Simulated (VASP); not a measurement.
VASP runs on Si₂W (space group I4/mmm) share one base input (PBE GGA, plane waves, VASP's PBE PAW potentials (set 64)) and change the settings named in each case.

File KPOINTS:
```
Regular mesh
0
G
  10 10 10
```

POSCAR:
```
Si2W
1
   -1.5806830000     1.5806830000     3.8362730000
    1.5806830000    -1.5806830000     3.8362730000
    1.5806830000     1.5806830000    -3.8362730000
Si W
2 1
Direct
  0.3349900000   0.3349900000   0.0000000000
  0.6650100000   0.6650100000   0.0000000000
  0.0000000000   0.0000000000   0.0000000000
```

**INCAR**
```
! general
SYSTEM   =  Si2W
PREC     =  Accurate
ENCUT    =  300
LREAL    =  .False.
LASPH    =  .True.

! electronic loop
EDIFF    =  1E-6
NELM     =  100
ALGO     =  Normal
LMAXMIX  =  6

! smearing
ISMEAR   =  1
SIGMA    =  0.1

! functional
GGA      =  PE

! ions
ISIF     =  2

! output
LWAVE    =  .False.
LCHARG   =  .False.
```

POTCAR, in this order: Si W_sv (PBE.64 set). Program: vasp_std.

```
change                                         E(σ→0) (eV/atom)  pressure (GPa)  largest force (eV/Å)    −TS (eV)
---------------------------------------------  ----------------  --------------  --------------------  ----------
base run                                                -8.2159           17.05                 0.236     -0.0003
SIGMA = 0.03, KPOINTS 7×7×7 Γ-centred mesh              -8.2172           17.04                 0.246     -0.0001
KPOINTS 7×7×7 Γ-centred mesh                            -8.2173           17.02                 0.252     -0.0007
SIGMA = 0.3, KPOINTS 7×7×7 Γ-centred mesh               -8.2173           16.99                 0.245      0.0029
SIGMA = 0.03, KPOINTS 8×8×8 Γ-centred mesh              -8.2175           17.02                 0.229     -0.0001
KPOINTS 8×8×8 Γ-centred mesh                            -8.2176           17.01                 0.225      0.0003
SIGMA = 0.3, KPOINTS 8×8×8 Γ-centred mesh               -8.2175           17.01                 0.241      0.0031
SIGMA = 0.03                                            -8.2159           17.05                 0.229     -0.0001
SIGMA = 0.3                                          (withheld)      (withheld)                 0.267      0.0007
SIGMA = 0.03, KPOINTS 12×12×12 Γ-centred mesh           -8.2169           17.04                 0.301      0.0000
KPOINTS 12×12×12 Γ-centred mesh                         -8.2169           17.03                 0.294      0.0000
SIGMA = 0.3, KPOINTS 12×12×12 Γ-centred mesh            -8.2171           17.00                 0.281      0.0034
```

Task: Fill in the missing energy and pressure.

Result: 
- SIGMA = 0.3, E(σ→0) (eV/atom): -8.2162
- SIGMA = 0.3, pressure (GPa): 17.02

Energies of different potentials or functionals have different zeros. At this cut-off the stress carries a Pulay error, which pulls relaxed volumes low. The largest force isn't converged with the k-mesh: it scatters between 0.225 and 0.301 eV/Å, so its small changes with SIGMA show no trend. The energies also shift by about 1 meV/atom between meshes, more than SIGMA changes them.

The structure comes from a computed database's Si2W entry; how it stands against other phases isn't given here. The cell was not relaxed at this level, forces remain on its atoms, and it may have been scaled.
